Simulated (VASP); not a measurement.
# HfTaN3 (P1) in VASP: relaxation of cell and atoms with PBE

Aim: the relaxation of cell and atoms of HfTaN3 with PBE.

Program: VASP 6.6.1. These are calculated values, not measurements. Logs are shortened: lines on timing, memory, paths and dates and some standing lists are left out, and cuts for length are marked.

### Step 1. Starting point

The typed cell holds 10 atoms: a = 5.274 Å, b = 5.301 Å, c = 7.404 Å, α = 90.51°, β = 88.93°, γ = 146.69°.

The cell was built by a generator and needn't be a form met in nature.

### Step 2. Relaxation of cell and atoms, PBE

Contents of INCAR:

```
PREC = Normal
ENCUT = 520
EDIFF = 1E-5
ISMEAR = 0
SIGMA = 0.15
LREAL = Auto
LASPH = T
NELM = 80
ALGO = Fast
ISIF = 3
LWAVE = F
LCHARG = F
GGA = PE
IBRION = 2
NSW = 110
EDIFFG = -0.03
ISYM = 0
KPAR = 4
```

Contents of KPOINTS:

```
regular mesh
0
Gamma
  8 8 3
```

Contents of POSCAR:

```
HfTaN3
1.0
    1.4920246900     -5.0584470900      0.0489195500
    1.5390108000      5.0729533300     -0.0233282000
    0.0618891300     -0.0539424600      7.4031612600
Hf Ta N
2 2 6
Direct
    0.7968772800      0.2538546200      0.7401292600
    0.2582238600      0.7485253300      0.2636064500
    0.4419994900      0.4611225300      0.4831728300
    0.6012278500      0.5769025900      0.9812101700
    0.4277598200      0.6034985100      0.7524683500
    0.6469229600      0.4719460700      0.2418770100
    0.1531001700      0.8712894300      0.5964327500
    0.1523583100      0.8394789900      0.9226459400
    0.8252888800      0.1301353700      0.0625525900
    0.8379330100      0.0957171300      0.4630501100
```

Potentials or basis: VASP PAW PBE potentials, release 64 (Hf_pv, Ta_pv, N).

Command:

```console
> cat potpaw_PBE.64/Hf_pv/POTCAR potpaw_PBE.64/Ta_pv/POTCAR potpaw_PBE.64/N/POTCAR > POTCAR
> mpirun -np 4 vasp_std > vasp.out
```

OUTCAR:

```text
PREC = Normal
   ENCUT = 520
   EDIFF = 1E-5
   ISMEAR = 0
   LREAL = Auto
   LASPH = T
   NELM = 80
   ISIF = 3
   GGA = PE
   IBRION = 2
   NSW = 110
   EDIFFG = -0.03
   ISYM = 0

 ion  position               nearest neighbor table
   1  0.797  0.254  0.740-   5 2.05   5 2.11   7 2.25  10 2.28   8 2.30   7 2.32   8 2.37   9 2.52
                             3 3.15   4 3.16   4 3.31   3 3.41   3 3.46   4 3.49   2 3.80
   2  0.258  0.749  0.264-   6 2.16   9 2.24  10 2.37   9 2.39   6 2.41  10 2.49   7 2.71   8 2.73
                             3 2.91   4 3.32   3 3.42   4 3.49   3 3.51   4 3.70   1 3.80
   3  0.442  0.461  0.483-  10 1.90  10 1.99   6 2.05   5 2.15   7 2.20   7 2.44   2 2.91   1 3.15
                             1 3.41   2 3.42   1 3.46   2 3.51
   4  0.601  0.577  0.981-   8 1.94   5 2.00   6 2.09   9 2.14   8 2.37   9 2.54   1 3.16   1 3.31
                             2 3.32   2 3.49   1 3.49   2 3.70
   5  0.428  0.603  0.752-   4 2.00   1 2.05   1 2.11   3 2.15
   6  0.647  0.472  0.242-   3 2.05   4 2.09   2 2.16   2 2.41
   7  0.153  0.871  0.596-   3 2.20   1 2.25   1 2.32   3 2.44   2 2.71
   8  0.152  0.839  0.923-   4 1.94   1 2.30   1 2.37   4 2.37   2 2.73
   9  0.825  0.130  0.063-   4 2.14   2 2.24   2 2.39   1 2.52   4 2.54
  10  0.838  0.096  0.463-   3 1.90   3 1.99   1 2.28   2 2.37   2 2.49

IMPORTANT INFORMATION: All symmetrisations will be switched off!
NOSYMM: (Re-)initialisation of all symmetry stuff for point group C_1.

----------------------------------------------------------------------------------------

                                     Primitive cell

  volume of cell :     113.6540

  direct lattice vectors                    reciprocal lattice vectors
     1.492024690 -5.058447090  0.048919550     0.330429581 -0.100260370 -0.003492871
     1.539010800  5.072953330 -0.023328200     0.329472532  0.097160460 -0.002046382
     0.061889130 -0.053942460  7.403161260    -0.001145249  0.000968677  0.135094063

  length of vectors
     5.274127204  5.301316246  7.403616461     0.345323110  0.343506174  0.135102390

  position of ions in fractional coordinates (direct lattice)
     0.796877280  0.253854620  0.740129260
     0.258223860  0.748525330  0.263606450
     0.441999490  0.461122530  0.483172830
     0.601227850  0.576902590  0.981210170
     0.427759820  0.603498510  0.752468350
     0.646922960  0.471946070  0.241877010
     0.153100170  0.871289430  0.596432750
     0.152358310  0.839478990  0.922645940
     0.825288880  0.130135370  0.062552590
     0.837933010  0.095717130  0.463050110

  ion indices of the primitive-cell ions
   primitive index   ion index
                 1           1
                 2           2
                 3           3
                 4           4
                 5           5
                 6           6
                 7           7
                 8           8
                 9           9
                10          10

----------------------------------------------------------------------------------------

 KPOINTS: regular mesh

Automatic generation of k-mesh.
 Grid dimensions read from file:
 generate k-points for:    8    8    3

 Generating k-lattice:

  Cartesian coordinates                     Fractional coordinates (reciprocal lattice)
     0.041303698 -0.012532546 -0.000436609     0.125000000 -0.000000000  0.000000000
     0.041184066  0.012145057 -0.000255798    -0.000000000  0.125000000 -0.000000000
    -0.000381750  0.000322892  0.045031354     0.000000000  0.000000000  0.333333333

  Length of vectors
     0.043165389  0.042938272  0.045034130

  Shift w.r.t. Gamma in fractional coordinates (k-lattice)
     0.000000000  0.000000000  0.000000000

 Subroutine IBZKPT returns following result:
 ===========================================

 Found     98 irreducible k-points:

 Following reciprocal coordinates:
            Coordinates               Weight
  0.000000  0.000000  0.000000      1.000000
  0.125000 -0.000000  0.000000      2.000000
  0.250000 -0.000000  0.000000      2.000000
  0.375000 -0.000000  0.000000      2.000000
  0.500000 -0.000000  0.000000      1.000000
 -0.000000  0.125000  0.000000      2.000000
[... 16 lines left out ...]
  0.125000  0.375000  0.000000      2.000000
  0.250000  0.375000 -0.000000      2.000000
 [... further k-points ...]
   k-points           NKPTS =     98   k-points in BZ     NKDIM =     98   number of bands    NBANDS=     43
   number of dos      NEDOS =    301   number of ions     NIONS =     10
   total plane-waves  NPLWV =  37800
   dimension x,y,z NGX =    30 NGY =   30 NGZ =   42
   dimension x,y,z NGXF=    60 NGYF=   60 NGZF=   84
   ions per type =               2   2   6
   NGX,Y,Z   is equivalent  to a cutoff of   9.46,  9.41,  9.43 a.u.
   NGXF,Y,Z  is equivalent  to a cutoff of  18.91, 18.82, 18.86 a.u.
 SYSTEM =  unknown system
   PREC   = normal    normal or accurate (medium, high low for compatibility)
   ISTART =      0    job   : 0-new  1-cont  2-samecut
   ICHARG =      2    charge: 1-file 2-atom 10-const
   ISPIN  =      1    spin polarized calculation?
   LNONCOLLINEAR =      F non collinear calculations
   LSORBIT =      F    spin-orbit coupling
   LASPH  =      T    aspherical Exc in radial PAW
   ENCUT  =  520.0 eV  38.22 Ry    6.18 a.u.   9.81  9.86 13.77*2*pi/ulx,y,z
   NELM   =     80;   NELMIN=  2; NELMDL= -5     # of ELM steps
   EDIFF  = 0.1E-04   stopping-criterion for ELM
   LREAL  =      T    real-space projection
   EDIFFG = -.3E-01   stopping-criterion for IOM
   NSW    =    110    number of steps for IOM
   IBRION =      2    ionic relax: 0-MD 1-quasi-New 2-CG
   NFREE  =      1    steps in history (QN), initial steepest desc. (CG)
   ISIF   =      3    stress and relaxation
   ISYM   =      0    0-nonsym 1-usesym 2-fastsym
   POTIM  = 0.5000    time-step for ionic-motion
   TEBEG  =    0.0;   TEEND  =   0.0 temperature during run
   PSTRESS=    0.0 pullay stress
   NELECT =      72.0000    total number of electrons
   NUPDOWN=      -1.0000    fix difference up-down
   EMIN   =  10.00;   EMAX   =-10.00  energy-range for DOS
   EFERMI =   0.00;   METHOD = LEGACY
   ISMEAR =     0;   SIGMA  =   0.15  broadening in eV -4-tet -1-fermi 0-gaus
   EFERMI_NEDOS =   21; number of points for ismear=-14 and -15
   IALGO  =     68    algorithm
   IMIX   =      4    mixing-type and parameters
     AMIX     =   0.40;   BMIX     =  1.00
     AMIX_MAG =   1.60;   BMIX_MAG =  1.00
  volume/ion in A,a.u.               =      11.37        76.70
  Fermi-wavevector in a.u.,A,eV,Ry     =   1.406018  2.656988 26.897165  1.976886
  Thomas-Fermi vector in A             =   2.528420
   LORBIT       =      0    0 simple, 1 ext, 2 COOP (PROOUT), +10 PAW based schemes
   GGA     = PE    functional components
   LHFCALC =     F    Hartree Fock is set to
   AEXX    =    0.0000 exact exchange contribution
   IVDW    =     0    specifies the selected vdW correction
   LEPSILON=     F    determine dielectric tensor
   LRPA    =     F    only Hartree local field effects (RPA)
 conjugate gradient relaxation of ions
 non-spin polarized calculation
 RMM-DIIS sequential band-by-band and
 Gauss-broadening in eV      SIGMA  =   0.15
  energy-cutoff  :      520.00
  volume of cell :      113.65
 maximum number of plane-waves:      3087
   NGX = 19   NGY = 19   NGZ = 27

--------------------------------------- Ionic step        1  -------------------------------------------

 number of electron      71.9999997 magnetization

 Free energy of the ion-electron system (eV)
  ---------------------------------------------------
  ext. energy  EPLUGINS =         0.00000000
  ---------------------------------------------------
  free energy    TOTEN  =      -103.85102297 eV

  energy without entropy =     -103.84469529  energy(sigma->0) =     -103.84785913

------------------------ aborting loop because EDIFF is reached ----------------------------------------

  FORCE on cell =-STRESS in cart. coord.  units (eV):
  Direction    XX          YY          ZZ          XY          YZ          ZX
  --------------------------------------------------------------------------------------
  -------------------------------------------------------------------------------------
  Total        7.1631969     -2.7782522     -1.3638178     -4.8258911     -0.8751156     -2.1358017
  in kB      100.9794186    -39.1649568    -19.2257070    -68.0304740    -12.3364841    -30.1083462
  external PRESSURE =      14.1962516 kB  Pullay stress =       0.0000000 kB
[... 113 lines left out ...]
  FREE ENERGIE OF THE ION-ELECTRON SYSTEM (eV)
  ---------------------------------------------------
  free  energy   TOTEN  =      -105.8806132044 eV

  energy  without entropy=     -105.8768075891  energy(sigma->0) =     -105.87871040

[... ionic steps 4 to 18 ...]

--------------------------------------- Ionic step       19  -------------------------------------------

 number of electron      72.0000015 magnetization

------------------------ aborting loop because EDIFF is reached ----------------------------------------

  FORCE on cell =-STRESS in cart. coord.  units (eV):
  Direction    XX          YY          ZZ          XY          YZ          ZX
  --------------------------------------------------------------------------------------
  -------------------------------------------------------------------------------------
  Total       -0.1256267     -0.0788895     -0.0483162     -0.0162436      0.0057808      0.0288227
  in kB       -1.7952610     -1.1273661     -0.6904603     -0.2321282      0.0826103      0.4118895
  external PRESSURE =      -1.2043625 kB  Pullay stress =       0.0000000 kB
[... 73 lines left out ...]
  energy  without entropy=     -106.6623602602  energy(sigma->0) =     -106.66375373

--------------------------------------- Ionic step       21  -------------------------------------------

 number of electron      72.0000016 magnetization

 Free energy of the ion-electron system (eV)
  ---------------------------------------------------
  ext. energy  EPLUGINS =         0.00000000
  ---------------------------------------------------
  free energy    TOTEN  =      -106.66514802 eV

  energy without entropy =     -106.66236072  energy(sigma->0) =     -106.66375437

 E-fermi :   5.9219     XC(G=0): -12.3785

 val. band max:        5.8705434841   @ k =  -0.3750   0.3750  -0.0000
 cond. band min:       5.9541782831   @ k =  -0.1250   0.1250   0.0000
 fundamental gap:      0.0836347991
 Fermi energy:         5.9218538972

 k-point     1 :       0.0000    0.0000    0.0000
  band No.  band energies     occupation
      1     -28.9678      2.00000
      2     -28.9483      2.00000
      3     -28.9069      2.00000
      4     -28.8092      2.00000
      5     -28.6597      2.00000
      6     -28.6529      2.00000
[... 1093 lines left out ...]
     42       9.9601      0.00000
     43      10.3285      0.00000

 [... further k-points ...]

------------------------ aborting loop because EDIFF is reached ----------------------------------------

  FORCE on cell =-STRESS in cart. coord.  units (eV):
  Direction    XX          YY          ZZ          XY          YZ          ZX
  --------------------------------------------------------------------------------------
  -------------------------------------------------------------------------------------
  Total        0.0012163      0.0000945      0.0232295      0.0019655     -0.0183133     -0.0120540
  in kB        0.0173887      0.0013505      0.3321111      0.0281009     -0.2618249     -0.1723354
  external PRESSURE =       0.1169501 kB  Pullay stress =       0.0000000 kB
[... 25 lines left out ...]
  FREE ENERGIE OF THE ION-ELECTRON SYSTEM (eV)
  ---------------------------------------------------
  free  energy   TOTEN  =      -106.6651480206 eV

  energy  without entropy=     -106.6623607208  energy(sigma->0) =     -106.66375437

 reached required accuracy - stopping structural energy minimisation
```

It took 8.9 min on 4 MPI ranks of Intel Xeon 6975P-C (Granite Rapids), shared host; peak memory 0.4 GiB.

Results:

```yaml
Free_energy: -106.6651 eV
Relaxed_volume: 11.21 Å³/atom
Relaxed_cell: a = 5.185 Å, b = 5.185 Å, c = 7.395 Å, α = 90.05°, β = 89.95°, γ = 145.69°
Space_group_after_relaxing_to_0.05_Å: C222_1 (No. 20)
Energy_gained_by_relaxing: 281.4 meV/atom
Ionic_steps: 21
Pressure_after_relaxing: 0.0 GPa
Largest_force_after_relaxing: 0.029 eV/Å
Band_gap_on_the_k_mesh: none (metal or under the smearing width)
```

Forces on the atoms (eV/Å):
```
Hf   0.011 -0.011 -0.007
Hf  -0.006  0.000 -0.009
Ta  -0.001  0.004 -0.010
Ta  -0.011  0.017  0.021
N    0.002 -0.004  0.008
N    0.000  0.002  0.000
N   -0.001 -0.002  0.018
N    0.011 -0.011  0.006
N   -0.011  0.007 -0.023
N    0.006 -0.002 -0.004
```

The path:
```
step  energy change (eV)  largest force (eV/Å)  pressure (GPa)  volume (Å³)
   1              0.0000                7.9975            1.42       113.65
   2             -1.2971                7.0418           -3.42       115.17
   3             -2.0296                1.8838           -5.72       114.61
   4             -2.4424                1.9561           11.22       108.69
   5             -2.4949                1.6255            6.50       110.10
   6             -2.6753                1.3891           -2.79       113.37
   7             -2.7260                0.6726           -0.26       112.30
   8             -2.7908                0.3749           -1.41       112.58
   9             -2.7908                0.3850           -1.41       112.58
  10             -2.8016                0.2131            2.03       111.34
  11             -2.8038                0.1907            1.03       111.69
  12             -2.8097                0.2172           -0.27       112.14
  13             -2.8098                0.1815           -0.14       112.08
  14             -2.8127                0.0679           -0.16       112.12
  15             -2.8128                0.0888           -0.16       112.13
  16             -2.8136                0.0486            0.23       111.99
  17             -2.8136                0.0486            0.24       111.99
  18             -2.8140                0.0326           -0.17       112.14
  19             -2.8140                0.0356           -0.12       112.12
  20             -2.8141                0.0320            0.00       112.06
  21             -2.8141                0.0289            0.01       112.06
```

Final structure:
```cif
data_structure
_symmetry_space_group_name_H-M 'P 1'
_symmetry_Int_Tables_number 1
_cell_length_a 5.1852
_cell_length_b 5.1848
_cell_length_c 7.3955
_cell_angle_alpha 90.048
_cell_angle_beta 89.953
_cell_angle_gamma 145.692
_cell_volume 112.06
loop_
_atom_site_label
_atom_site_type_symbol
_atom_site_fract_x
_atom_site_fract_y
_atom_site_fract_z
_atom_site_occupancy
Hf1 Hf 0.77220 0.24676 0.75044 1
Hf2 Hf 0.25556 0.76322 0.25119 1
Ta1 Ta 0.44740 0.43846 0.50070 1
Ta2 Ta 0.58247 0.57351 0.00062 1
N1 N 0.42194 0.59691 0.75076 1
N2 N 0.60581 0.41312 0.25060 1
N3 N 0.15022 0.86267 0.57159 1
N4 N 0.15623 0.86887 0.92875 1
N5 N 0.87830 0.14769 0.07279 1
N6 N 0.87156 0.14126 0.42972 1
```

Levels at points of the mesh, in eV from the Fermi level:
```tsv
k point	band 34	band 35	band 36	band 37	band 38	band 39
(0.00, 0.00, 0.00)	-0.66	-0.41	0.09	0.77	2.07	2.52
(0.50, 0.00, 0.00)	-1.48	-1.35	-1.12	1.78	1.94	3.06
(0.00, 0.50, 0.00)	-1.48	-1.35	-1.12	1.78	1.93	3.06
(0.50, 0.50, 0.00)	-1.59	-1.31	-0.43	-0.12	1.31	1.60
```

The run has no spin-orbit coupling, so splittings on Hf, Ta are missing.
